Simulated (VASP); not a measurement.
The system is CF4, in a box.

```
CELL_PARAMETERS angstrom
12.54301 0.00000 0.00000
0.00000 13.04301 0.00000
0.00000 0.00000 13.54301
ATOMIC_POSITIONS crystal
C 0.50000 0.50383 0.50000
F 0.41086 0.46978 0.45567
F 0.48034 0.52030 0.59630
F 0.57752 0.43330 0.49064
F 0.53129 0.59195 0.45739
```

Base run:

```yaml
Program: VASP 6.6.1
Functional: PBE
Potentials_or_basis: VASP PAW PBE potentials, release 64 (C, F)
Cutoff: 400 eV
k_mesh: 1 × 1 × 1
Occupations: gaussian, width 0.01 eV
Spin: no spin polarisation
```

Its results: gap between the frontier levels 9.93 eV; largest force 0.004 eV/Å.

Q: The run is repeated on the same cell with these changes: functional from PBE to RPBE. What comes out?

A: Gap between the frontier levels 9.77 eV; largest force 0.371 eV/Å.

Caveats: the PAW data sets were made with another functional, which shifts forces and pressure a little (some runs).

Wall times with 5 atoms in the input: PBE single point, 19 s; RPBE single point, 23 s. They ran on 4 MPI ranks of Intel Xeon 6975P-C (Granite Rapids). This isn't a like-for-like benchmark. The hosts were shared with other jobs, which can slow a run.
